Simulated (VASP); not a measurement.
# 1 units of SrTiO3 (001), TiO2 faces on Al(100): relaxation and electronic structure

How does 1 units of SrTiO3 (001), TiO2 faces on Al(100) behave as a surface?

Method: PBE with D3(BJ), no spin polarisation; plane waves and PAW (Al, Ti, O, Sr_sv), in VASP 6.6.1.

**1. The structure**

The cell holds 16 atoms: 8 Al, 2 Ti, 5 O and 1 Sr. Its edges and angles: a = 3.905 Å, b = 3.905 Å, c = 30.160 Å, α = 90.0°, β = 90.0°, γ = 90.0°. Vacuum lies along c.

Coordinates:

```xyz
16
Lattice="3.9050 0.0000 0.0000 0.0000 3.9050 0.0000 0.0000 0.0000 30.1598" Properties=species:S:1:pos:R:3
Al    0.0000    1.9525    9.0000
Al    1.9525    0.0000    9.0000
Al    0.0000    0.0000   11.0849
Al    1.9525    1.9525   11.0849
Al    0.0000    1.9525   13.1699
Al    1.9525    0.0000   13.1699
Al    0.0000    0.0000   15.2548
Al    1.9525    1.9525   15.2548
Ti    1.9525    0.0000   17.2548
Ti    1.9525    0.0000   21.1598
O     0.0000    0.0000   17.2548
O     1.9525    1.9525   17.2548
O     1.9525    0.0000   19.2073
O     0.0000    0.0000   21.1598
O     1.9525    1.9525   21.1598
Sr    0.0000    1.9525   19.2073
```

**2. Surface relaxation**

All atoms relax at the fixed cell.

File INCAR:

```
SYSTEM = SrTi2Al8O5
PREC = Normal
ENCUT = 400
EDIFF = 1E-05
NELM = 120
ISMEAR = -1
SIGMA = 0.1
LREAL = Auto
ALGO = Fast
GGA = PE
IVDW = 12
NBANDS = 52
LORBIT = 11
LWAVE = .FALSE.
LCHARG = .FALSE.
KPAR = 4
IBRION = 2
NSW = 40
ISIF = 2
EDIFFG = -0.03
POTIM = 0.4
MAXMIX = 40
IDIPOL = 3
LDIPOL = .TRUE.
DIPOL = 0.5 0.5 0.519
```

File POSCAR:

```
SrTi2Al8O5
1.0
    3.9050000000      0.0000000000      0.0000000000
    0.0000000000      3.9050000000      0.0000000000
    0.0000000000      0.0000000000     30.1598006161
Al Ti O Sr
8 2 5 1
Direct
    0.0000000000      0.5000000000      0.2984104608
    0.5000000000      0.0000000000      0.2984104608
    0.0000000000      0.0000000000      0.3675400139
    0.5000000000      0.5000000000      0.3675400139
    0.0000000000      0.5000000000      0.4366695671
    0.5000000000      0.0000000000      0.4366695671
    0.0000000000      0.0000000000      0.5057991202
    0.5000000000      0.5000000000      0.5057991202
    0.5000000000      0.0000000000      0.5721125559
    0.5000000000      0.0000000000      0.7015895392
    0.0000000000      0.0000000000      0.5721125559
    0.5000000000      0.5000000000      0.5721125559
    0.5000000000      0.0000000000      0.6368510475
    0.0000000000      0.0000000000      0.7015895392
    0.5000000000      0.5000000000      0.7015895392
    0.0000000000      0.5000000000      0.6368510475
```

File KPOINTS:

```
Automatic mesh
0
Gamma
10 10 1
0 0 0
```

The projector-augmented-wave data sets are Al, Ti, O and Sr_sv (PBE family, release 64).

The run is started by

```sh
mpirun -np 4 vasp_std
```

Log:

```text
[banner, memory and clock lines left out]
running    4 mpi-ranks, on    1 nodes
 distrk:  each k-point on    1 cores,    4 groups
 distr:  one band on    1 cores,    1 groups

 POSCAR found type information on POSCAR AlTiO Sr
 POSCAR found :  4 types and      16 ions
 LDA part: xc-table for (Slater+PW92), standard interpolation
 POSCAR, INCAR and KPOINTS ok, starting setup
 FFT: planning ... GRIDC
 FFT: planning ... GRID_SOFT
 FFT: planning ... GRID
 WAVECAR not read
 entering main loop
       N       E                     dE             d eps       ncg     rms          rms(c)
DAV:   1     0.552062874804E+03    0.55206E+03   -0.24368E+04  2208   0.922E+02
DAV:   2     0.321831726957E+01   -0.54884E+03   -0.51793E+03  2732   0.241E+02
DAV:   3    -0.107975449494E+03   -0.11119E+03   -0.10915E+03  3036   0.115E+02
DAV:   4    -0.113464229114E+03   -0.54888E+01   -0.54733E+01  2976   0.260E+01
DAV:   5    -0.113691391965E+03   -0.22716E+00   -0.22701E+00  3648   0.484E+00    0.425E+01
RMM:   6    -0.949562377615E+02    0.18735E+02   -0.96734E+01  2317   0.353E+01    0.131E+01
RMM:   7    -0.951483912496E+02   -0.19215E+00   -0.14471E+01  2246   0.203E+01    0.168E+01
RMM:   8    -0.968239201305E+02   -0.16755E+01   -0.44976E+00  2701   0.577E+00    0.128E+01
RMM:   9    -0.944844402747E+02    0.23395E+01   -0.15119E+00  2575   0.346E+00    0.934E+00
RMM:  10    -0.958757845504E+02   -0.13913E+01   -0.46203E+00  2519   0.709E+00    0.699E+00
RMM:  11    -0.940726770993E+02    0.18031E+01   -0.80219E-01  2329   0.378E+00    0.459E+00
RMM:  12    -0.936207568267E+02    0.45192E+00   -0.17294E+00  2611   0.379E+00    0.166E+00
RMM:  13    -0.935924394361E+02    0.28317E-01   -0.13735E-01  2503   0.144E+00    0.147E+00
RMM:  14    -0.935473197154E+02    0.45120E-01   -0.89104E-02  2685   0.115E+00    0.662E-01
RMM:  15    -0.935395364351E+02    0.77833E-02   -0.49883E-02  2766   0.739E-01    0.654E-01
RMM:  16    -0.935436135600E+02   -0.40771E-02   -0.18194E-02  2721   0.532E-01    0.686E-01
RMM:  17    -0.935377848950E+02    0.58287E-02   -0.35061E-02  2936   0.551E-01    0.375E-01
RMM:  18    -0.935357707944E+02    0.20141E-02   -0.80725E-03  2972   0.284E-01    0.125E-01
RMM:  19    -0.935355548905E+02    0.21590E-03   -0.34592E-03  3064   0.186E-01    0.135E-01
RMM:  20    -0.935355474045E+02    0.74860E-05   -0.16506E-03  3054   0.126E-01    0.848E-02
WARNING in EDDRMM: call to ZHEGV failed, returncode =   6  3     15
RMM:  21    -0.935358353720E+02   -0.28797E-03   -0.91178E-04  3100   0.928E-02    0.604E-02
RMM:  22    -0.935366607771E+02   -0.82541E-03   -0.81150E-04  3019   0.843E-02    0.324E-02
WARNING in EDDRMM: call to ZHEGV failed, returncode =   8  4     33
RMM:  23    -0.935368191657E+02   -0.15839E-03   -0.44093E-04  2888   0.635E-02    0.443E-02
RMM:  24    -0.935369088715E+02   -0.89706E-04   -0.23239E-04  2695   0.491E-02    0.174E-02
RMM:  25    -0.935369822452E+02   -0.73374E-04   -0.13654E-04  2519   0.340E-02    0.174E-02
RMM:  26    -0.935370196235E+02   -0.37378E-04   -0.69529E-05  2141   0.254E-02    0.136E-02
RMM:  27    -0.935370575117E+02   -0.37888E-04   -0.61222E-05  2231   0.252E-02    0.680E-03
RMM:  28    -0.935370979520E+02   -0.40440E-04   -0.34241E-05  1893   0.184E-02    0.770E-03
WARNING in EDDRMM: call to ZHEGV failed, returncode =   6  3     32
RMM:  29    -0.935371118586E+02   -0.13907E-04   -0.25991E-05  1794   0.165E-02    0.489E-03
RMM:  30    -0.935371222010E+02   -0.10342E-04   -0.21800E-05  1736   0.146E-02    0.448E-03
RMM:  31    -0.935371354600E+02   -0.13259E-04   -0.18280E-05  1662   0.138E-02    0.231E-03
RMM:  32    -0.935371393458E+02   -0.38858E-05   -0.17079E-05  1585   0.127E-02
   1 F= -.97614552E+02 E0= -.97539223E+02  d E =-.976146E+02
 curvature:   0.00 expect dE= 0.000E+00 dE for cont linesearch  0.000E+00
 trial: gam= 0.00000 g(F)=  0.206E+00 g(S)=  0.000E+00 ort = 0.000E+00 (trialstep = 0.100E+01)
 search vector abs. value=  0.206E+00
 bond charge predicted
       N       E                     dE             d eps       ncg     rms          rms(c)
DAV:   1    -0.936272455773E+02   -0.90110E-01   -0.17560E+01  2432   0.182E+01    0.183E+00
RMM:   2    -0.936830351196E+02   -0.55790E-01   -0.76819E-01  2469   0.369E+00    0.200E+00
RMM:   3    -0.937976397550E+02   -0.11460E+00   -0.23095E-01  2579   0.177E+00    0.198E+00
RMM:   4    -0.937539950864E+02    0.43645E-01   -0.90791E-02  2392   0.129E+00    0.221E+00
RMM:   5    -0.937072594861E+02    0.46736E-01   -0.56260E-02  2369   0.878E-01    0.193E+00
RMM:   6    -0.936662488502E+02    0.41011E-01   -0.29865E-02  2501   0.645E-01    0.100E+00
RMM:   7    -0.936516929701E+02    0.14556E-01   -0.39461E-02  2739   0.554E-01    0.385E-01
RMM:   8    -0.936514911326E+02    0.20184E-03   -0.68371E-03  3004   0.248E-01    0.268E-01
RMM:   9    -0.936526298746E+02   -0.11387E-02   -0.12944E-03  2838   0.130E-01    0.280E-01
RMM:  10    -0.936529742320E+02   -0.34436E-03   -0.15756E-03  2553   0.144E-01    0.105E-01
RMM:  11    -0.936531595397E+02   -0.18531E-03   -0.64196E-04  2758   0.700E-02    0.890E-02
RMM:  12    -0.936531955901E+02   -0.36050E-04   -0.42828E-04  2689   0.543E-02    0.578E-02
RMM:  13    -0.936533089561E+02   -0.11337E-03   -0.26847E-04  2363   0.440E-02    0.337E-02
RMM:  14    -0.936533690619E+02   -0.60106E-04   -0.33283E-04  2511   0.513E-02    0.205E-02
RMM:  15    -0.936533964968E+02   -0.27435E-04   -0.21189E-04  2181   0.348E-02    0.136E-02
RMM:  16    -0.936534304139E+02   -0.33917E-04   -0.16236E-04  1962   0.301E-02    0.100E-02
RMM:  17    -0.936534500536E+02   -0.19640E-04   -0.12556E-04  1697   0.234E-02    0.123E-02
RMM:  18    -0.936534618039E+02   -0.11750E-04   -0.10650E-04  1622   0.203E-02    0.107E-02
RMM:  19    -0.936534766926E+02   -0.14889E-04   -0.95271E-05  1651   0.198E-02    0.531E-03
RMM:  20    -0.936534858524E+02   -0.91598E-05   -0.72521E-05  1463   0.169E-02
   2 F= -.97732821E+02 E0= -.97655122E+02  d E =-.118269E+00
[... from here on, the cycles between the ionic steps are left out ...]
   3 F= -.97734227E+02 E0= -.97656140E+02  d E =-.119674E+00
   4 F= -.97780948E+02 E0= -.97701594E+02  d E =-.467217E-01
[...]
WARNING in EDDRMM: call to ZHEGV failed, returncode =   8  4     15
[...]
WARNING in EDDRMM: call to ZHEGV failed, returncode =   6  3     38
   5 F= -.97799765E+02 E0= -.97718211E+02  d E =-.655381E-01
   6 F= -.97819800E+02 E0= -.97740936E+02  d E =-.200349E-01
   7 F= -.97819806E+02 E0= -.97740999E+02  d E =-.200415E-01
   8 F= -.97823168E+02 E0= -.97744133E+02  d E =-.336161E-02
   9 F= -.97823651E+02 E0= -.97744381E+02  d E =-.384414E-02
  10 F= -.97823801E+02 E0= -.97744608E+02  d E =-.399483E-02
  11 F= -.97825196E+02 E0= -.97745366E+02  d E =-.139442E-02
  12 F= -.97825598E+02 E0= -.97745148E+02  d E =-.179674E-02
  13 F= -.97825892E+02 E0= -.97745800E+02  d E =-.293804E-03
  14 F= -.97825998E+02 E0= -.97745787E+02  d E =-.399823E-03
  15 F= -.97826001E+02 E0= -.97745800E+02  d E =-.402764E-03
 curvature:  -0.87 expect dE=-0.111E-03 dE for cont linesearch -0.836E-06
 ZBRENT: accuracy reached
 trial: gam= 0.20680 g(F)=  0.128E-03 g(S)=  0.000E+00 ort =-0.331E-04 (trialstep = 0.161E+01)
 search vector abs. value=  0.163E-03
 bond charge predicted
       N       E                     dE             d eps       ncg     rms          rms(c)
DAV:   1    -0.937562349474E+02   -0.64771E-04   -0.19633E-02  2184   0.545E-01    0.710E-02
RMM:   2    -0.937561798974E+02    0.55050E-04   -0.43647E-04  2238   0.960E-02    0.633E-02
RMM:   3    -0.937560331843E+02    0.14671E-03   -0.10867E-04  2195   0.382E-02    0.491E-02
RMM:   4    -0.937561420686E+02   -0.10888E-03   -0.25373E-05  1589   0.179E-02    0.444E-02
RMM:   5    -0.937561696223E+02   -0.27554E-04   -0.84548E-06  1360   0.108E-02    0.437E-02
RMM:   6    -0.937562012514E+02   -0.31629E-04   -0.44450E-06  1303   0.768E-03    0.425E-02
RMM:   7    -0.937562050997E+02   -0.38483E-05   -0.15291E-06  1174   0.508E-03
  16 F= -.97826067E+02 E0= -.97746199E+02  d E =-.659282E-04
 trial-energy change:   -0.000066  1 .order   -0.000096   -0.000194    0.000002
 step:   1.5911(harm=  1.5911)  dis= 0.00102  next Energy=   -97.826097 (dE=-0.961E-04)
 reached required accuracy - stopping structural energy minimisation
```

The job ended after 11 min (4 MPI ranks of AMD EPYC 7R43, shared host; peak memory 1.6 GiB).

The logs omit lines about the potential files and the build; timing stands in the text.

From OUTCAR (step 2):

```text
ion  position               nearest neighbor table
   1  0.000  0.500  0.298-   2 2.76   2 2.76   2 2.76   2 2.76   3 2.86   4 2.86   4 2.86   3 2.86

  LATTYP: Found a simple tetragonal cell.
 ALAT       =     3.9050000000
 C/A-ratio  =     7.7233804395

 Subroutine GETGRP returns: Found  8 space group operations
 (whereof  4 operations were pure point group operations)

The static configuration has the point symmetry C_2v.
 The point group associated with its full space group is C_4v.

 Found     21 irreducible k-points:

   k-points           NKPTS =     21   k-points in BZ     NKDIM =     21   number of bands    NBANDS=     52

   dimension x,y,z NGX =    20 NGY =   20 NGZ =  150
   dimension x,y,z NGXF=    40 NGYF=   40 NGZF=  300

   ENCUT  =  400.0 eV  29.40 Ry    5.42 a.u.   6.37  6.37 49.18*2*pi/ulx,y,z

   NELECT =      72.0000    total number of electrons

 k-points in reciprocal lattice and weights: Automatic mesh
   0.00000000  0.00000000  0.00000000       0.010
   0.10000000  0.00000000  0.00000000       0.040
   0.20000000  0.00000000  0.00000000       0.040
   0.30000000  0.00000000  0.00000000       0.040
   0.40000000  0.00000000  0.00000000       0.040
   0.50000000  0.00000000  0.00000000       0.020
   0.10000000  0.10000000  0.00000000       0.040
   0.20000000  0.10000000  0.00000000       0.080
   0.30000000  0.10000000  0.00000000       0.080
[...]
0.50000000  0.40000000  0.00000000       0.040
   0.50000000  0.50000000  0.00000000       0.010

 Edisp (eV)   -4.06983

 dipolmoment           0.000000      0.000000     -0.033305 electrons x Angstroem

 average (electrostatic) potential at core
       1 -79.4494       2 -79.5178       3 -79.5044       4 -79.5044       5 -79.5811
       6 -79.4861       7 -79.5233       8 -79.5233       9 -29.9566      10 -30.1497
      11 -75.4960      12 -75.4960      13 -75.3290      14 -74.2922      15 -74.2922
      16 -39.7482

 E-fermi :   1.0135

 k-point     1 :       0.0000    0.0000    0.0000
  band No.  band energies     occupation
    ...
     34       0.3198      1.99806
     35       0.3751      1.99663
     36       0.8724      1.60788
     37       0.8724      1.60788
     38       1.0533      0.80362
     39       1.2780      0.13255
     40       1.2888      0.11984
     41       1.7678      0.00106
     42       1.8328      0.00055
     43       1.8328      0.00055
    ...

 k-point     2 :       0.1000    0.0000    0.0000
  band No.  band energies     occupation
    ...
     32      -0.2071      1.99999
     33      -0.0584      1.99996
     34       0.4016      1.99561
     35       0.6055      1.96676
     36       0.9005      1.51173
     37       1.2495      0.17259
     38       1.2566      0.16168
     39       1.5174      0.01288
     40       1.6033      0.00548
     41       1.7920      0.00083
    ...

 k-point     3 :       0.2000    0.0000    0.0000
  band No.  band energies     occupation
    ...
     32      -0.5482      2.00000
     33       0.0385      1.99988
     34       0.1630      1.99960
     35       0.6775      1.93286
     36       0.9926      1.10429
     37       1.4082      0.03789
     38       1.6979      0.00213
     39       1.9133      0.00025
     40       1.9532      0.00017
     41       2.0311      0.00008
    ...

 Edisp (eV)   -4.06986

  Total      -0.59458    -0.59458    -3.10271     0.00000     0.00000     0.00000
  in kB      -2.07133    -2.07133   -10.80891     0.00000     0.00000     0.00000
  external pressure =       -4.98 kB  Pullay stress =        0.00 kB

  energy-cutoff  :      400.00
  volume of cell :      459.91
      direct lattice vectors                 reciprocal lattice vectors
     3.905000000  0.000000000  0.000000000     0.256081946  0.000000000  0.000000000
     0.000000000  3.905000000  0.000000000     0.000000000  0.256081946  0.000000000
     0.000000000  0.000000000 30.159800616     0.000000000  0.000000000  0.033156718

 POSITION                                       TOTAL-FORCE (eV/Angst)
 -----------------------------------------------------------------------------------
      0.00000      1.95250      9.00681         0.000000      0.000000      0.008178
      1.95250      0.00000      9.00282         0.000000      0.000000      0.004676
      0.00000      0.00000     11.09384         0.000000      0.000000     -0.000093
      1.95250      1.95250     11.09384         0.000000      0.000000     -0.000093
      0.00000      1.95250     13.23681         0.000000      0.000000     -0.004771
      1.95250      0.00000     13.12453         0.000000      0.000000     -0.005748
      0.00000      0.00000     15.24116         0.000000      0.000000     -0.006677
      1.95250      1.95250     15.24116         0.000000      0.000000     -0.006677
      1.95250      0.00000     17.25613         0.000000      0.000000      0.010658
      1.95250      0.00000     21.10603         0.000000      0.000000     -0.022244
      0.00000      0.00000     17.16614         0.000000      0.000000      0.000722
      1.95250      1.95250     17.16614         0.000000      0.000000      0.000722
      1.95250      0.00000     19.21381         0.000000      0.000000     -0.010102
      0.00000      0.00000     21.16711         0.000000      0.000000      0.011197
      1.95250      1.95250     21.16711         0.000000      0.000000      0.011197
      0.00000      1.95250     19.39416         0.000000      0.000000      0.009054
 -----------------------------------------------------------------------------------
    total drift:                                0.000000      0.000000     -0.007679

  FREE ENERGIE OF THE ION-ELECTRON SYSTEM (eV)
  ---------------------------------------------------
  free  energy   TOTEN  =       -97.8260666353 eV

  energy  without entropy=      -97.6663323067  energy(sigma->0) =      -97.74619947

 reached required accuracy - stopping structural energy minimisation

 vacuum level on the upper side and lower side of the slab         4.826         5.223

 total charge
# of ion       s       p       d       tot
------------------------------------------
    1        0.465   0.315   0.000   0.780
    2        0.467   0.310   0.000   0.778
    3        0.427   0.356   0.000   0.783
    4        0.427   0.356   0.000   0.783
    5        0.426   0.347   0.000   0.773
    6        0.445   0.341   0.000   0.786
    7        0.411   0.377   0.000   0.789
    8        0.411   0.377   0.000   0.789
    9        0.546   0.998   2.775   4.318
   10        0.537   0.974   2.665   4.176
   11        1.596   3.509   0.000   5.106
   12        1.596   3.509   0.000   5.106
   13        1.592   3.486   0.000   5.078
   14        1.594   3.458   0.000   5.052
   15        1.594   3.458   0.000   5.052
   16        1.999   5.786   0.214   7.999
--------------------------------------------------
tot         14.537  27.956   5.653  48.146

[... 3 further parts left out ...]
```

CONTCAR:

```
SrTi2Al8O5
   1.00000000000000
     3.9049999999999998    0.0000000000000000    0.0000000000000000
     0.0000000000000000    3.9049999999999998    0.0000000000000000
     0.0000000000000000    0.0000000000000000   30.1598006161000001
  Al              Ti              O               Sr
     8     2     5     1
Direct
     0.0000000000000000    0.5000000000000000    0.2986363197895454
     0.5000000000000000    0.0000000000000000    0.2985039020175297
     0.0000000000000000    0.0000000000000000    0.3678352357213568
     0.5000000000000000    0.5000000000000000    0.3678352357213568
     0.0000000000000000    0.5000000000000000    0.4388892988295993
     0.5000000000000000    0.0000000000000000    0.4351664116961326
     0.0000000000000000    0.0000000000000000    0.5053467476493650
     0.5000000000000000    0.5000000000000000    0.5053467476493650
     0.5000000000000000    0.0000000000000000    0.5721567621906091
     0.5000000000000000    0.0000000000000000    0.6998067010695939
     0.0000000000000000    0.0000000000000000    0.5691729997644446
     0.5000000000000000    0.5000000000000000    0.5691729997644446
     0.5000000000000000    0.0000000000000000    0.6370670211721949
     0.0000000000000000    0.0000000000000000    0.7018317874077743
     0.5000000000000000    0.5000000000000000    0.7018317874077743
     0.0000000000000000    0.5000000000000000    0.6430467464489086
```

This run has no spin polarisation, so a moment on Ti, if there is one, isn't seen. LASPH is off, so gradient terms of the non-spherical density inside the spheres are left out; for open d or f shells this can shift gaps and moments. The data set Ti keeps the semicore shell frozen, which is cheaper and a little less accurate. The run keeps the 8 symmetry operations of its start, so it cannot find a distortion of lower symmetry.

The steps of the relaxation:

| step | energy less that of the first step (eV) | largest force (eV/Å) |
| --- | --- | --- |
| 1 | 0.0000 | 1.4984 |
| 2 | -0.1183 | 0.9137 |
| 3 | -0.1197 | 0.8927 |
| 4 | -0.1664 | 0.5873 |
| 5 | -0.1852 | 0.6378 |
| 6 | -0.2052 | 0.1725 |
| 7 | -0.2053 | 0.1689 |
| 8 | -0.2086 | 0.0580 |
| 9 | -0.2091 | 0.0998 |
| 10 | -0.2092 | 0.0859 |
| 11 | -0.2106 | 0.0485 |
| 12 | -0.2110 | 0.1053 |
| 13 | -0.2113 | 0.0772 |
| 14 | -0.2114 | 0.0388 |
| 15 | -0.2114 | 0.0372 |
| 16 | -0.2115 | 0.0222 |

The atoms that moved most (Å):

| atom | dx | dy | dz | length |
| --- | --- | --- | --- | --- |
| Sr16 | 0.000 | 0.000 | 0.187 | 0.187 |
| O12 | 0.000 | 0.000 | -0.089 | 0.089 |
| O11 | 0.000 | 0.000 | -0.089 | 0.089 |
| Al5 | 0.000 | 0.000 | 0.067 | 0.067 |
| Ti10 | 0.000 | 0.000 | -0.054 | 0.054 |
| Al6 | 0.000 | 0.000 | -0.045 | 0.045 |
| Al8 | 0.000 | 0.000 | -0.014 | 0.014 |
| Al7 | 0.000 | 0.000 | -0.014 | 0.014 |

Final coordinates:

```xyz
16
Lattice="3.9050 0.0000 0.0000 0.0000 3.9050 0.0000 0.0000 0.0000 30.1598" Properties=species:S:1:pos:R:3
Al    0.0000    1.9525    9.0068
Al    1.9525    0.0000    9.0028
Al    0.0000    0.0000   11.0938
Al    1.9525    1.9525   11.0938
Al    0.0000    1.9525   13.2368
Al    1.9525    0.0000   13.1245
Al    0.0000    0.0000   15.2412
Al    1.9525    1.9525   15.2412
Ti    1.9525    0.0000   17.2561
Ti    1.9525    0.0000   21.1060
O     0.0000    0.0000   17.1661
O     1.9525    1.9525   17.1661
O     1.9525    0.0000   19.2138
O     0.0000    0.0000   21.1671
O     1.9525    1.9525   21.1671
Sr    0.0000    1.9525   19.3942
```

Numbers from this step:

```
electronic cycles                               : 189
electrons                                       : 72
free energy (TOTEN)                             : -97.8261 eV
energy at zero smearing                         : -97.7462 eV
Fermi energy                                    : 1.014 eV
labelled metallic, from the levels on this mesh : yes
dipole moment                                   : 0, 0, -0.03331 e·Å
```

The run ended after 16 ionic steps, 0.212 eV below its first step, once the forces on the free atoms met EDIFFG = -0.03.

Only the dipole across the slab is computed (IDIPOL = 3); zeros along the plane are no results.

VASP counts the dipole in electrons times Å, so a positive number points the physical dipole along −c.

(Continued in part 2 of 3.)

[Lines on the potential files, build, host, timing and source positions are cut from VASP's logs without a mark.]

[Logs are printed without paths, hosts, clocks, repeated set-up lines and the standing remarks that a program may print on its own settings, such as how far it seeks lower states.]

[Hosts, paths, dates, database ids (printed as entryN), source tags and the programs' standing remarks are cut or masked in the printed files.]

[In band tables of VASP the shares of atoms and orbitals are scaled to a sum of 1 inside the atoms' spheres.]

[Runs that stopped without an error message from VASP are left out.]
